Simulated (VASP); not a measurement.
Crystal: BIr.

```
B Ir
1.0
     2.73593    0.00000    0.00000
     0.00000    2.73593    0.00000
     0.00000    0.00000    2.73593
B Ir
1 1
Direct
  0.50439 0.50021 0.49681
  0.00501 0.99475 0.99928
```

The cell was built by a generator and needn't be a form met in nature.

The cell isn't the ideal one: atoms moved at random, drawn with an rms of 0.02 Å.

| Quantity | Value |
| --- | --- |
| Program | VASP 6.6.1 |
| Task | relaxation of the atoms |
| Functional | r2SCAN |
| Potentials or basis | VASP PAW PBE potentials, release 64 (B, Ir) |
| Cutoff | 520 eV |
| k mesh | 7 × 7 × 7 |
| Occupations | gaussian, width 0.05 eV |
| Spin | no spin polarisation |

At the start: pressure -2.3 GPa; volume 10.24 Å³/atom.

Where does the relaxation end?

Over 34 steps the energy falls by 26.9 meV/atom; space group P4mm (No. 99, to 0.05 Å).

The path:
| step | energy change (eV) | largest force (eV/Å) | pressure (GPa) |
| --- | --- | --- | --- |
| 1 | 0.0000 | 0.0411 | -2.31 |
| 2 | 0.0000 | 0.0431 | -2.31 |
| 3 | -0.0001 | 0.0473 | -2.30 |
| 4 | -0.0002 | 0.0537 | -2.29 |
| 5 | -0.0005 | 0.0627 | -2.28 |
| 6 | -0.0008 | 0.0746 | -2.25 |
| 7 | -0.0013 | 0.0898 | -2.22 |
| 8 | -0.0022 | 0.1086 | -2.16 |
| 9 | -0.0036 | 0.1339 | -2.06 |
| 10 | -0.0061 | 0.1664 | -1.88 |
| 11 | -0.0106 | 0.2040 | -1.52 |
| 12 | -0.0185 | 0.2340 | -0.80 |
| 13 | -0.0303 | 0.2179 | 0.65 |
| 14 | -0.0410 | 0.1247 | 3.50 |
| 15 | -0.0372 | 0.3459 | 7.89 |
| 16 | -0.0393 | 0.3099 | 7.57 |
| 17 | -0.0428 | 0.2486 | 6.99 |
| 18 | -0.0463 | 0.1805 | 6.28 |
| 19 | -0.0491 | 0.1277 | 5.60 |
| 20 | -0.0510 | 0.1050 | 5.09 |
| 21 | -0.0520 | 0.0992 | 4.88 |
| 22 | -0.0525 | 0.0903 | 5.01 |
| 23 | -0.0524 | 0.0820 | 5.48 |
| 24 | -0.0524 | 0.0813 | 5.49 |
| 25 | -0.0525 | 0.0795 | 5.52 |
| 26 | -0.0526 | 0.0766 | 5.58 |
| 27 | -0.0527 | 0.0731 | 5.64 |
| 28 | -0.0529 | 0.0685 | 5.72 |
| 29 | -0.0531 | 0.0629 | 5.82 |
| 30 | -0.0532 | 0.0563 | 5.93 |
| 31 | -0.0534 | 0.0478 | 6.07 |
| 32 | -0.0536 | 0.0371 | 6.24 |
| 33 | -0.0538 | 0.0238 | 6.44 |
| 34 | -0.0539 | 0.0091 | 6.66 |

Final structure:
```
CELL_PARAMETERS angstrom
2.73593 0.00000 0.00000
0.00000 2.73593 0.00000
0.00000 0.00000 2.73593
ATOMIC_POSITIONS crystal
B 0.50488 0.55562 0.49863
Ir 0.00452 0.93934 0.99747
```

Caveat: the PAW data sets were made with another functional, which shifts forces and pressure a little.

Cost: the r2SCAN relaxation behind this (2 atoms in its input) took 33 min on one MPI rank of Intel Xeon Platinum 8259CL (Skylake/Cascade Lake). The host was shared, so the time is rough.
